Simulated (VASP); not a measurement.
OSZICAR of a VASP run on PtTe2 (1T layered):

File OSZICAR:
```
       N       E                     dE             d eps       ncg     rms          rms(c)
DAV:   1     0.114483189464E+03    0.11448E+03   -0.92603E+03  1860   0.123E+03
DAV:   2    -0.387237853478E+01   -0.11836E+03   -0.11550E+03  2401   0.213E+02
DAV:   3    -0.842169864896E+01   -0.45493E+01   -0.44714E+01  2308   0.451E+01
DAV:   4    -0.848373032558E+01   -0.62032E-01   -0.61977E-01  2520   0.559E+00
DAV:   5    -0.848457556666E+01   -0.84524E-03   -0.84523E-03  2350   0.545E-01    0.113E+01
DAV:   6    -0.826804079781E+01    0.21653E+00   -0.26311E+00  1888   0.145E+01    0.778E+00
DAV:   7    -0.813610712818E+01    0.13193E+00   -0.63910E-01  1895   0.809E+00    0.353E+00
DAV:   8    -0.811734483265E+01    0.18762E-01   -0.74928E-02  2000   0.210E+00    0.107E+00
DAV:   9    -0.811504269161E+01    0.23021E-02   -0.89764E-03  2063   0.885E-01    0.575E-01
DAV:  10    -0.811508569586E+01   -0.43004E-04   -0.15928E-03  2091   0.273E-01    0.863E-02
DAV:  11    -0.811502484555E+01    0.60850E-04   -0.32554E-04  2112   0.156E-01    0.430E-02
DAV:  12    -0.811502566436E+01   -0.81881E-06   -0.18754E-05  2196   0.327E-02    0.373E-02
DAV:  13    -0.811502606404E+01   -0.39968E-06   -0.50151E-06  2035   0.184E-02    0.953E-03
DAV:  14    -0.811502487969E+01    0.11844E-05   -0.34221E-06  2014   0.180E-02    0.223E-03
DAV:  15    -0.811502490138E+01   -0.21693E-07   -0.22060E-07  1484   0.309E-03
   1 F= -.81150249E+01 E0= -.81147724E+01  d E =-.811502E+01
       N       E                     dE             d eps       ncg     rms          rms(c)
DAV:   1    -0.813966747812E+01   -0.24643E-01   -0.11303E+00  1888   0.675E+00    0.793E-01
DAV:   2    -0.813898065389E+01    0.68682E-03   -0.32639E-02  2063   0.122E+00    0.313E-01
DAV:   3    -0.813819788169E+01    0.78277E-03   -0.12625E-03  2406   0.276E-01    0.190E-01
DAV:   4    -0.813793255956E+01    0.26532E-03   -0.83751E-04  2042   0.210E-01    0.860E-02
DAV:   5    -0.813792883234E+01    0.37272E-05   -0.12839E-04  1979   0.992E-02    0.269E-02
DAV:   6    -0.813793069066E+01   -0.18583E-05   -0.12628E-05  2211   0.283E-02    0.106E-02
DAV:   7    -0.813793103145E+01   -0.34079E-06   -0.99631E-07  2084   0.737E-03    0.132E-03
DAV:   8    -0.813793097498E+01    0.56470E-07   -0.88829E-08  1070   0.250E-03
   2 F= -.81379310E+01 E0= -.81376872E+01  d E =-.229061E-01
       N       E                     dE             d eps       ncg     rms          rms(c)
DAV:   1    -0.815771357268E+01   -0.19783E-01   -0.26223E+00  1867   0.103E+01    0.128E+00
DAV:   2    -0.815579718384E+01    0.19164E-02   -0.76163E-02  2077   0.189E+00    0.495E-01
DAV:   3    -0.815397438010E+01    0.18228E-02   -0.30178E-03  2426   0.433E-01    0.295E-01
DAV:   4    -0.815331532413E+01    0.65906E-03   -0.21118E-03  2028   0.329E-01    0.147E-01
DAV:   5    -0.815330142544E+01    0.13899E-04   -0.31254E-04  1986   0.158E-01    0.439E-02
DAV:   6    -0.815330561137E+01   -0.41859E-05   -0.30615E-05  2204   0.434E-02    0.183E-02
DAV:   7    -0.815330627503E+01   -0.66366E-06   -0.24755E-06  2084   0.117E-02    0.224E-03
DAV:   8    -0.815330622045E+01    0.54581E-07   -0.15534E-07  1315   0.327E-03
   3 F= -.81533062E+01 E0= -.81530883E+01  d E =-.382813E-01
       N       E                     dE             d eps       ncg     rms          rms(c)
DAV:   1    -0.815372086787E+01   -0.41459E-03   -0.63300E-02  1881   0.158E+00    0.205E-01
DAV:   2    -0.815365324627E+01    0.67622E-04   -0.18523E-03  2035   0.299E-01    0.771E-02
DAV:   3    -0.815360925111E+01    0.43995E-04   -0.84193E-05  2369   0.741E-02    0.457E-02
DAV:   4    -0.815359519641E+01    0.14055E-04   -0.52573E-05  2014   0.523E-02    0.261E-02
DAV:   5    -0.815359489042E+01    0.30599E-06   -0.90987E-06  1986   0.277E-02    0.680E-03
DAV:   6    -0.815359523665E+01   -0.34623E-06   -0.84960E-07  2176   0.721E-03    0.298E-03
DAV:   7    -0.815359531696E+01   -0.80313E-07   -0.61859E-08  1007   0.194E-03
   4 F= -.81535953E+01 E0= -.81533420E+01  d E =-.385704E-01
       N       E                     dE             d eps       ncg     rms          rms(c)
DAV:   1    -0.815754276067E+01   -0.39475E-02   -0.15951E-01  1916   0.285E+00    0.350E-01
DAV:   2    -0.815531591347E+01    0.22268E-02   -0.68309E-03  2021   0.653E-01    0.203E-01
DAV:   3    -0.815487697247E+01    0.43894E-03   -0.10172E-03  2154   0.287E-01    0.870E-02
DAV:   4    -0.815472655226E+01    0.15042E-03   -0.45363E-04  2126   0.155E-01    0.679E-02
DAV:   5    -0.815472093525E+01    0.56170E-05   -0.45733E-05  2049   0.538E-02    0.105E-02
DAV:   6    -0.815472134748E+01   -0.41223E-06   -0.34869E-06  2369   0.140E-02    0.649E-03
DAV:   7    -0.815472150592E+01   -0.15844E-06   -0.43802E-07  1919   0.597E-03    0.287E-03
DAV:   8    -0.815472155316E+01   -0.47243E-07   -0.34532E-08   993   0.154E-03
   5 F= -.81547216E+01 E0= -.81544647E+01  d E =-.112624E-02
       N       E                     dE             d eps       ncg     rms          rms(c)
DAV:   1    -0.815567796226E+01   -0.95646E-03   -0.45671E-02  1923   0.153E+00    0.186E-01
DAV:   2    -0.815504479592E+01    0.63317E-03   -0.19346E-03  2014   0.347E-01    0.107E-01
DAV:   3    -0.815491994949E+01    0.12485E-03   -0.28958E-04  2182   0.153E-01    0.462E-02
DAV:   4    -0.815487744859E+01    0.42501E-04   -0.12790E-04  2126   0.828E-02    0.359E-02
DAV:   5    -0.815487586867E+01    0.15799E-05   -0.13020E-05  2049   0.287E-02    0.552E-03
DAV:   6    -0.815487600426E+01   -0.13559E-06   -0.98065E-07  2355   0.743E-03    0.344E-03
DAV:   7    -0.815487606743E+01   -0.63170E-07   -0.11810E-07  1070   0.319E-03
   6 F= -.81548761E+01 E0= -.81546175E+01  d E =-.128075E-02
```

Task: Which electronic solver shows in the log?

Result: It is blocked Davidson (ALGO = Normal, or the opening steps of other solvers). The INCAR had ALGO = Normal.

Task: Can the final energy be trusted as converged?

Result: Self-consistency was reached. It stopped with EDIFF = 1E-7, NELM = 100, NSW = 30 and EDIFFG = -0.01 after 6 ionic steps (rev-vdW-DF2, plane waves, VASP's PBE PAW potentials (set 64)).

The compound is PtTe2 in the 1T layered structure. This cell is one point of a volume scan, at 1.06 of the reference volume. Symmetry was kept, so distortions that lower it aren't found.
